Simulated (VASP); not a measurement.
The cell holds one CdI$_{2}$ (1T layered) monolayer, with vacuum along c. Ionisation potential and electron affinity count from the cell's own band edges, surface states included. HSE06 is taken at the same geometry.

Consider the following.

```yaml
crystal:
  lattice:
    - [4.33435, 0.00000, 0.00000]
    - [-2.16717, 3.75365, 0.00000]
    - [0.00000, 0.00000, 21.49695]
  atoms:
    - { symbol: I, position: [0.66667, 0.33333, 0.42004] }
    - { symbol: I, position: [0.33333, 0.66667, 0.57996] }
    - { symbol: Cd, position: [0.00000, 0.00000, 0.50000] }
```

These are PBE GGA, VASP's PBE PAW potentials (set 64) (plane waves; VASP) values and carry that method's errors. PBE lacks the dispersion forces that hold such layers together, so the energy to cut the sheet from the bulk is rough and far too low. Settings: 400 eV cut-off, 12×12×1 Γ-centred mesh, Gaussian smearing of 0.050 eV, potentials I Cd.

```
Item                                           Value
----------------------------------------  ----------
energy to cut it from the bulk, per area  0.4 meV/Å²
ionisation potential                         6.42 eV
electron affinity                            3.94 eV
ionisation potential (HSE06)                 7.11 eV
electron affinity (HSE06)                    3.63 eV
HSE06 gap on the mesh                        3.48 eV
```

The cell is a sheet with vacuum, built from CdI2 (1T layered).
